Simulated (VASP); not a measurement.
# SbPd (F-43m) in VASP: notebook

Runs on SbPd. Level: PBE. Tasks: single point.

All numbers are computed with VASP 6.6.1; they aren't measurements. Logs are shortened: lines on timing, memory, paths and dates and some standing lists are left out, and cuts for length are marked.

## 1. The cell of the first run

Symmetry: F-43m, No. 216, cubic system. The conventional cell has a = 6.057 Å, b = 6.057 Å, c = 6.057 Å, α = 90.00°, β = 90.00°, γ = 90.00°. Within 3.5 Å of Pd (site symmetry -43m) lie 4 Sb at 2.62 Å. Sb (site symmetry -43m) has 4 Pd at 2.62 Å within 3.5 Å.

## 2. Single point, PBE (27.77 Å³/atom)

Input file INCAR:

```
SYSTEM = SbPd
ALGO = Normal
EDIFF = 1E-6
ENCUT = 500
GGA = PE
GGA_COMPAT = .FALSE.
ISIF = 2
ISMEAR = 0
LASPH = .TRUE.
LCHARG = .TRUE.
LELF = .TRUE.
LREAL = .FALSE.
LVHAR = .TRUE.
LWAVE = .FALSE.
NBANDS = 14
NELM = 120
PREC = Accurate
SIGMA = 0.05
```

Input file KPOINTS:

```
k-points
0
G
  12 12 12
  0 0 0
```

Input file POSCAR:

```
SbPd
1.0
    0.0000000000      3.0283806439      3.0283806439
    3.0283806439      0.0000000000      3.0283806439
    3.0283806439      3.0283806439      0.0000000000
Pd Sb
1 1
Direct
    0.0000000000      0.0000000000      0.0000000000
    0.2500000000      0.2500000000      0.2500000000
```

Potentials or basis: VASP PAW PBE potentials, release 64 (Pd, Sb).

The run is started by

```
cat potpaw_PBE.64/Pd/POTCAR potpaw_PBE.64/Sb/POTCAR > POTCAR
mpirun -np 1 vasp_std > vasp.out
```

OUTCAR:

```text
SYSTEM = SbPd
   EDIFF = 1E-6
   ENCUT = 500
   GGA = PE
   ISIF = 2
   ISMEAR = 0
   LASPH = .TRUE.
   LREAL = .FALSE.
   NELM = 120
   PREC = Accurate

 ion  position               nearest neighbor table
   1  0.000  0.000  0.000-   2 2.62   2 2.62   2 2.62   2 2.62
   2  0.250  0.250  0.250-   1 2.62   1 2.62   1 2.62   1 2.62

  LATTYP: Found a face centered cubic cell.
 ALAT       =     6.0567612878

  Lattice vectors:

 A1 = (   0.0000000000,   3.0283806439,   3.0283806439)
 A2 = (   3.0283806439,   0.0000000000,   3.0283806439)
 A3 = (   3.0283806439,   3.0283806439,   0.0000000000)

Analysis of symmetry for initial positions (statically):
=====================================================================
 Subroutine PRICEL returns:
 Original cell was already a primitive cell.

 Routine SETGRP: Setting up the symmetry group for a
 face centered cubic supercell.

 Subroutine GETGRP returns: Found 24 space group operations
 (whereof 24 operations were pure point group operations)
 out of a pool of 48 trial point group operations.

The static configuration has the point symmetry T_d .

Analysis of symmetry for dynamics (positions and initial velocities):
=====================================================================
 Subroutine PRICEL returns:
 Original cell was already a primitive cell.

 Routine SETGRP: Setting up the symmetry group for a
 face centered cubic supercell.

 Subroutine GETGRP returns: Found 24 space group operations
 (whereof 24 operations were pure point group operations)
 out of a pool of 48 trial point group operations.

The dynamic configuration has the point symmetry T_d .

 Subroutine INISYM returns: Found 24 space group operations
 (whereof 24 operations are pure point group operations),
 and found     1 'primitive' translations

----------------------------------------------------------------------------------------

                                     Primitive cell

  volume of cell :      55.5471

  direct lattice vectors                    reciprocal lattice vectors
     0.000000000  3.028380644  3.028380644    -0.165104740  0.165104740  0.165104740
     3.028380644  0.000000000  3.028380644     0.165104740 -0.165104740  0.165104740
     3.028380644  3.028380644  0.000000000     0.165104740  0.165104740 -0.165104740

  length of vectors
     4.282776979  4.282776979  4.282776979     0.285969799  0.285969799  0.285969799

  position of ions in fractional coordinates (direct lattice)
     0.000000000  0.000000000  0.000000000
     0.250000000  0.250000000  0.250000000

  ion indices of the primitive-cell ions
   primitive index   ion index
                 1           1
[... 87 lines left out ...]
   EFERMI =   0.00;   METHOD = LEGACY
   ISMEAR =     0;   SIGMA  =   0.05  broadening in eV -4-tet -1-fermi 0-gaus
   EFERMI_NEDOS =   21; number of points for ismear=-14 and -15
   IALGO  =     38    algorithm
   IMIX   =      4    mixing-type and parameters
     AMIX     =   0.40;   BMIX     =  1.00
     AMIX_MAG =   1.60;   BMIX_MAG =  1.00
  volume/ion in A,a.u.               =      27.77       187.43
  Fermi-wavevector in a.u.,A,eV,Ry     =   1.058160  1.999633 15.234487  1.119703
  Thomas-Fermi vector in A             =   2.193460
   LORBIT       =      0    0 simple, 1 ext, 2 COOP (PROOUT), +10 PAW based schemes
   GGA     = PE    functional components
   LHFCALC =     F    Hartree Fock is set to
   AEXX    =    0.0000 exact exchange contribution
   IVDW    =     0    specifies the selected vdW correction
   LEPSILON=     F    determine dielectric tensor
   LRPA    =     F    only Hartree local field effects (RPA)
 non-spin polarized calculation
 Gauss-broadening in eV      SIGMA  =   0.05
  energy-cutoff  :      500.00
  volume of cell :       55.55
 maximum number of plane-waves:      1424
   NGX = 15   NGY = 15   NGZ = 15

 number of electron      14.9999999 magnetization

 Free energy of the ion-electron system (eV)
  ---------------------------------------------------
  ext. energy  EPLUGINS =         0.00000000
  ---------------------------------------------------
  free energy    TOTEN  =        -9.45019033 eV

  energy without entropy =       -9.44924209  energy(sigma->0) =       -9.44971621

 E-fermi :   5.4156     XC(G=0):  -9.5452

 val. band max:        5.3553319195   @ k =  -0.4167   0.4167   0.1667
 cond. band min:       5.4481563645   @ k =  -0.2500   0.4167   0.1667
 fundamental gap:      0.0928244450
 Fermi energy:         5.4156107992

 k-point     1 :       0.0000    0.0000    0.0000
  band No.  band energies     occupation
      1      -4.9181      2.00000
      2       1.4441      2.00000
      3       1.4441      2.00000
      4       1.4441      2.00000
      5       2.6683      2.00000
      6       2.6683      2.00000
      7       8.7347      0.00000
      8       8.7347      0.00000
      9       8.7347      0.00000
     10       9.3355      0.00000
     11      11.7360      0.00000
     12      11.7360      0.00000
     13      11.7360      0.00000
     14      14.8511      0.00000
[... 377 lines left out ...]
      1      -3.8260      2.00000
      2       1.5140      2.00000
      3       1.7076      2.00000
      4       1.7739      2.00000
      5       2.6833      2.00000
      6       2.7165      2.00000
      7       3.1850      2.00000
      8       5.7345      0.00000
      9       6.7170      0.00000
     10      10.6523      0.00000
     11      12.1631      0.00000
     12      13.2018      0.00000
     13      15.1108      0.00000
     14      16.0547      0.00000

 [... further k-points ...]

------------------------ aborting loop because EDIFF is reached ----------------------------------------

  FORCE on cell =-STRESS in cart. coord.  units (eV):
  Direction    XX          YY          ZZ          XY          YZ          ZX
  --------------------------------------------------------------------------------------
  -------------------------------------------------------------------------------------
  Total       -0.5301264     -0.5301264     -0.5301264      0.0000000      0.0000000      0.0000000
  in kB      -15.2907456    -15.2907456    -15.2907456      0.0000000      0.0000000      0.0000000
  external PRESSURE =     -15.2907456 kB  Pullay stress =       0.0000000 kB

 VOLUME and BASIS-vectors are now :
 -----------------------------------------------------------------------------
  energy-cutoff  :      500.00
  volume of cell :       55.55
      direct lattice vectors                 reciprocal lattice vectors
     0.000000000  3.028380644  3.028380644    -0.165104740  0.165104740  0.165104740
     3.028380644  0.000000000  3.028380644     0.165104740 -0.165104740  0.165104740
     3.028380644  3.028380644  0.000000000     0.165104740  0.165104740 -0.165104740

 POSITION                                       TOTAL-FORCE (eV/Angst)
 -----------------------------------------------------------------------------------
      0.00000      0.00000      0.00000        -0.000000     -0.000000     -0.000000
      1.51419      1.51419      1.51419         0.000000      0.000000      0.000000
 -----------------------------------------------------------------------------------
    total drift:                               -0.000000     -0.000000     -0.000000

  FREE ENERGIE OF THE ION-ELECTRON SYSTEM (eV)
  ---------------------------------------------------
  free  energy   TOTEN  =        -9.4501903284 eV

  energy  without entropy=       -9.4492420851  energy(sigma->0) =       -9.44971621
```

stdout:

```text
POSCAR found type information on POSCAR PdSb
 POSCAR found :  2 types and       2 ions
 scaLAPACK will be used
 LDA part: xc-table for (Slater+PW92), standard interpolation
 POSCAR, INCAR and KPOINTS ok, starting setup
 FFT: planning ... GRIDC
 FFT: planning ... GRID_SOFT
 FFT: planning ... GRID
 WAVECAR not read
 entering main loop
```

Wall time 48 s (1 thread of Intel Xeon 8481C, shared host); peak memory 0.21 GiB.

Results:

```yaml
Free_energy: -9.4502 eV
Pressure: -1.5 GPa
Band_gap_on_the_k_mesh: zero (an odd number of electrons rules out a gap without spin polarisation)
```

Levels at points of the mesh, in eV from the Fermi level:
| k point | band 3 | band 4 | band 5 | band 6 | band 7 | band 8 | band 9 | band 10 | band 11 | band 12 |
| --- | --- | --- | --- | --- | --- | --- | --- | --- | --- | --- |
| (0.00, 0.00, 0.00) | -3.97 | -3.97 | -2.75 | -2.75 | 3.32 | 3.32 | 3.32 | 3.92 | 6.32 | 6.32 |
| (0.50, 0.00, 0.00) | -3.74 | -3.74 | -2.69 | -2.69 | -2.38 | 1.68 | 1.68 | 4.43 | 7.07 | 7.07 |
| (0.50, 0.50, 0.00) | -3.18 | -3.18 | -2.61 | -2.53 | -1.86 | -0.45 | -0.45 | 4.25 | 4.76 | 11.89 |

Caveat: spin-orbit coupling is left out, which moves the levels of the heavy elements; an odd number of electrons without spin polarisation forces a metal; a magnetic or distorted state may lie lower.

## 3. Single point, PBE (25.73 Å³/atom)

This run uses another cell than the first one, of 25.73 Å³/atom.

Input file INCAR:

```
ALGO     = Normal         # electronic algorithm
EDIFF    = 1E-6           # SCF threshold, eV
ENCUT    = 500            # plane-wave cutoff, eV
GGA      = PE             # functional
GGA_COMPAT= F            
ISIF     = 2              # what is computed and relaxed
ISMEAR   = 0              # smearing method
LASPH    = T              # aspherical terms in the spheres
LCHARG   = F              # write CHGCAR
LREAL    = F              # projectors in reciprocal space
LWAVE    = F              # write WAVECAR
NBANDS   = 14             # bands
NELM     = 120            # most SCF steps
PREC     = Accurate       # precision mode
SIGMA    = 0.05           # smearing width, eV
```

Input file KPOINTS:

```
k-points
0
Gamma
  12 12 12
```

Input file POSCAR:

```
SbPd
1.0
    0.0000000000      2.9522582209      2.9522582209
    2.9522582209      0.0000000000      2.9522582209
    2.9522582209      2.9522582209      0.0000000000
Pd Sb
1 1
Direct
    0.0000000000      0.0000000000      0.0000000000
    0.2500000000      0.2500000000      0.2500000000
```

Potentials or basis: VASP PAW PBE potentials, release 64 (Pd, Sb).

The run is started by

```
cat potpaw_PBE.64/Pd/POTCAR potpaw_PBE.64/Sb/POTCAR > POTCAR
mpirun -np 1 vasp_std > vasp.out
```

It took 68 s on 1 thread of Intel Xeon 8481C, shared host; peak memory 0.2 GiB.

Results (log left out):

* Free energy: -9.4200 eV
* Pressure: 4.3 GPa
* Band gap on the k mesh: zero (an odd number of electrons rules out a gap without spin polarisation)

Levels at points of the mesh, in eV from the Fermi level:
| k point | band 3 | band 4 | band 5 | band 6 | band 7 | band 8 | band 9 | band 10 | band 11 | band 12 |
| --- | --- | --- | --- | --- | --- | --- | --- | --- | --- | --- |
| (0.00, 0.00, 0.00) | -4.34 | -4.34 | -3.02 | -3.02 | 3.70 | 3.70 | 3.70 | 4.33 | 6.48 | 6.48 |
| (0.50, 0.00, 0.00) | -4.09 | -4.09 | -2.96 | -2.96 | -2.58 | 1.84 | 1.84 | 4.71 | 7.28 | 7.28 |
| (0.50, 0.50, 0.00) | -3.45 | -3.45 | -2.87 | -2.79 | -1.99 | -0.54 | -0.54 | 4.40 | 4.88 | 12.16 |

Caveat: the cell stands under pressure; spin-orbit coupling is left out, which moves the levels of the heavy elements; an odd number of electrons without spin polarisation forces a metal; a magnetic or distorted state may lie lower.

## 4. Single point, PBE (28.32 Å³/atom)

This run uses another cell than the first one, of 28.32 Å³/atom.

Input file INCAR:

```
PREC     = Accurate       # precision mode
ENCUT    = 500            # plane-wave cutoff, eV
EDIFF    = 1E-6           # SCF threshold, eV
ISMEAR   = 0              # smearing method
SIGMA    = 0.05           # smearing width, eV
LREAL    = F              # projectors in reciprocal space
LASPH    = T              # aspherical terms in the spheres
NELM     = 120            # most SCF steps
ALGO     = Normal         # electronic algorithm
ISIF     = 2              # what is computed and relaxed
LWAVE    = F              # write WAVECAR
LCHARG   = F              # write CHGCAR
GGA      = PE             # functional
NBANDS   = 14             # bands
GGA_COMPAT= F
```

Input file KPOINTS:

```
Automatic mesh
0
Gamma
  12 12 12
```

Input file POSCAR:

```
SbPd
1.0
    0.0000000000      3.0480460043      3.0480460043
    3.0480460043      0.0000000000      3.0480460043
    3.0480460043      3.0480460043      0.0000000000
Pd Sb
1 1
Direct
    0.0000000000      0.0000000000      0.0000000000
    0.2500000000      0.2500000000      0.2500000000
```

Potentials or basis: VASP PAW PBE potentials, release 64 (Pd, Sb).

The run is started by

```
cat potpaw_PBE.64/Pd/POTCAR potpaw_PBE.64/Sb/POTCAR > POTCAR
mpirun -np 1 vasp_std > vasp.out
```

OUTCAR:

```text
PREC = Accurate
   ENCUT = 500
   EDIFF = 1E-6
   ISMEAR = 0
   LREAL = F
   LASPH = T
   NELM = 120
   ISIF = 2
   GGA = PE

 ion  position               nearest neighbor table
   1  0.000  0.000  0.000-   2 2.64   2 2.64   2 2.64   2 2.64
   2  0.250  0.250  0.250-   1 2.64   1 2.64   1 2.64   1 2.64

  LATTYP: Found a face centered cubic cell.
 ALAT       =     6.0960920086

  Lattice vectors:

 A1 = (   0.0000000000,   3.0480460043,   3.0480460043)
[... 594 lines left out ...]
------------------------ aborting loop because EDIFF is reached ----------------------------------------

  FORCE on cell =-STRESS in cart. coord.  units (eV):
  Direction    XX          YY          ZZ          XY          YZ          ZX
  --------------------------------------------------------------------------------------
  -------------------------------------------------------------------------------------
  Total       -0.9551578     -0.9551578     -0.9551578     -0.0000000      0.0000000      0.0000000
  in kB      -27.0203606    -27.0203606    -27.0203606     -0.0000000      0.0000000      0.0000000
  external PRESSURE =     -27.0203606 kB  Pullay stress =       0.0000000 kB

 VOLUME and BASIS-vectors are now :
 -----------------------------------------------------------------------------
  energy-cutoff  :      500.00
  volume of cell :       56.64
      direct lattice vectors                 reciprocal lattice vectors
     0.000000000  3.048046004  3.048046004    -0.164039519  0.164039519  0.164039519
     3.048046004  0.000000000  3.048046004     0.164039519 -0.164039519  0.164039519
     3.048046004  3.048046004  0.000000000     0.164039519  0.164039519 -0.164039519

 POSITION                                       TOTAL-FORCE (eV/Angst)
 -----------------------------------------------------------------------------------
      0.00000      0.00000      0.00000        -0.000000      0.000000      0.000000
      1.52402      1.52402      1.52402         0.000000     -0.000000     -0.000000
 -----------------------------------------------------------------------------------
    total drift:                               -0.000000     -0.000000     -0.000000

  FREE ENERGIE OF THE ION-ELECTRON SYSTEM (eV)
  ---------------------------------------------------
  free  energy   TOTEN  =        -9.4357554989 eV

  energy  without entropy=       -9.4349164314  energy(sigma->0) =       -9.43533597
```

OSZICAR:

```text
N       E                     dE             d eps       ncg     rms          rms(c)
DAV:   1     0.688900476272E+02    0.68890E+02   -0.55980E+03  2016   0.828E+02
DAV:   2    -0.742147499508E+01   -0.76312E+02   -0.69459E+02  2322   0.180E+02
DAV:   3    -0.952111224340E+01   -0.20996E+01   -0.20856E+01  2514   0.329E+01
DAV:   4    -0.954227965380E+01   -0.21167E-01   -0.21165E-01  2448   0.350E+00
DAV:   5    -0.954277896233E+01   -0.49931E-03   -0.49931E-03  2658   0.534E-01    0.453E+00
DAV:   6    -0.947489869800E+01    0.67880E-01   -0.49535E-01  2208   0.664E+00    0.227E+00
DAV:   7    -0.944537183007E+01    0.29527E-01   -0.11746E-01  2118   0.324E+00    0.160E+00
DAV:   8    -0.943577379111E+01    0.95980E-02   -0.27358E-02  2322   0.154E+00    0.196E-01
DAV:   9    -0.943570527418E+01    0.68517E-04   -0.64890E-04  2400   0.172E-01    0.135E-01
DAV:  10    -0.943574633649E+01   -0.41062E-04   -0.23226E-04  2286   0.944E-02    0.140E-02
DAV:  11    -0.943575445887E+01   -0.81224E-05   -0.24481E-05  2562   0.421E-02    0.993E-03
DAV:  12    -0.943575559429E+01   -0.11354E-05   -0.46017E-06  2238   0.141E-02    0.385E-03
DAV:  13    -0.943575549887E+01    0.95419E-07   -0.17639E-07  1818   0.301E-03
   1 F= -.94357555E+01 E0= -.94353360E+01  d E =-.839067E-03
```

Run time: 52 s. Hardware: 1 thread of Intel Xeon (Emerald Rapids), shared host; peak memory 0.21 GiB.

What came out:

```
Free energy            : -9.4358 eV
Pressure               : -2.7 GPa
Band gap on the k mesh : zero (an odd number of electrons rules out a gap without spin polarisation)
```

Caveat: spin-orbit coupling is left out, which moves the levels of the heavy elements; an odd number of electrons without spin polarisation forces a metal; a magnetic or distorted state may lie lower.

## 5. The runs side by side

| cell | gap on the mesh (eV) | pressure (GPa) |
| --- | --- | --- |
| a = 4.283 Å, angles 60.0°, 2 atoms | none | -1.5 |
| a = 4.175 Å, angles 60.0°, 2 atoms | none | 4.3 |
| a = 4.311 Å, angles 60.0°, 2 atoms | none | -2.7 |

Alike in all rows: task single point; level PBE; potentials or basis VASP PAW PBE potentials, release 64 (Pd, Sb); no spin polarisation; k mesh 12 × 12 × 12; cutoff (eV) 500; smearing gaussian 0.05 eV.

Caveats: spin-orbit coupling is left out, which moves the levels of the heavy elements; an odd number of electrons without spin polarisation forces a metal; a magnetic or distorted state may lie lower; the cell stands under pressure (at least some runs).

Absolute energies hang on the potentials; compare differences alone.

The gap in the log of VASP goes by the Fermi energy; the results here count the filled bands.